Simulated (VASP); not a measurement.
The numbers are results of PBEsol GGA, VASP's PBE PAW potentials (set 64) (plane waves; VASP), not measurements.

VASP input:

File POSCAR:
```
ZrN
1.0
  0.0000000000   2.2900000000   2.2900000000
  2.2900000000   0.0000000000   2.2900000000
  2.2900000000   2.2900000000   0.0000000000
Zr N
1 1
direct
  0.0000000000   0.0000000000   0.0000000000
  0.5000000000   0.5000000000   0.5000000000
```

**KPOINTS**
```
Automatic mesh
0
Gamma
12 12 12
0 0 0
```

INCAR:
```
ALGO = Normal
EDIFF = 1E-6
EDIFFG = -0.01
ENCUT = 530
GGA = PS
IBRION = 2
ISIF = 3
ISMEAR = 1
LASPH = .TRUE.
LCHARG = .FALSE.
LMAXMIX = 4
LREAL = .FALSE.
LWAVE = .FALSE.
NELM = 100
NSW = 60
PREC = Accurate
SIGMA = 0.1
SYSTEM = ZrN
```

POTCAR, in this order: Zr_sv N (PBE.64 set). Program: vasp_std.

**Question.** Estimate the energy per atom (σ→0), volume per atom, band gap (on the k-mesh).

**Answer.** 
| Quantity | Value |
|---|---|
| energy per atom (σ→0) | -10.780 eV/atom |
| band gap (on the k-mesh) | none (metal, semimetal or under 0.01 eV) |
| volume per atom | 11.81 Å³/atom |

### OSZICAR
```
...
DAV:   1    -0.216582208441E+02   -0.11783E+00   -0.35388E+00  1740   0.227E+01    0.436E+00
DAV:   2    -0.215750608574E+02    0.83160E-01   -0.22364E-01  1768   0.579E+00    0.137E+00
DAV:   3    -0.215568538710E+02    0.18207E-01   -0.11394E-01  2492   0.316E+00    0.598E-01
DAV:   4    -0.215583636564E+02   -0.15098E-02   -0.19323E-03  2060   0.557E-01    0.322E-01
DAV:   5    -0.215598632990E+02   -0.14996E-02   -0.12107E-03  2716   0.215E-01    0.139E-01
DAV:   6    -0.215603193777E+02   -0.45608E-03   -0.70178E-04  2788   0.181E-01    0.220E-02
DAV:   7    -0.215603194674E+02   -0.89772E-07   -0.58286E-06  1932   0.295E-02
   3 F= -.21560319E+02 E0= -.21560566E+02  d E =-.577844E-02
```

The compound is ZrN in the rock salt structure. This run relaxes it. Symmetry was kept, so distortions that lower it aren't found. The electron count is odd and the run is not spin-polarised, which forces a metal.
